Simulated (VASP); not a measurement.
Cr (bcc, non-magnetic) relaxed at rising pressure, in one space group throughout; other phases were not tried. The pressures are those reached. All values below come from LDA (Ceperley-Alder, Perdew-Zunger), VASP's LDA PAW potentials (set 64) (plane waves; VASP).

| P (GPa) | V (Å³/atom) | k-mesh |
|---|---|---|
| -0.22 | 10.843 | 13×13×13 |
| 4.70 | 10.673 | 13×13×13 |
| 9.95 | 10.506 | 13×13×13 |
| 19.84 | 10.222 | 13×13×13 |
| 29.88 | 9.969 | 13×13×13 |

The run at 45.04 GPa used a 14×14×14 mesh, and such a change can leave a small step in the series.

Question: Fit an equation of state and predict the volume at 45.04 GPa.

Answer: Least squares on the third-order Birch-Murnaghan form, P = (3B0/2)(y⁷ − y⁵)[1 + (3/4)(B′ − 4)(y² − 1)] with y = (V0/V)^(1/3), gives V0 = 10.835 Å³/atom, B0 = 303 GPa and B′ = 4.1, and so 9.637 Å³/atom. The run gave 9.656 Å³/atom, +0.2 % from the fit, a difference that includes any step from the change of mesh.

Pressures at which the relaxation failed are left out.

The runs are not spin-polarised, so the antiferromagnetic order of real Cr was not tried.
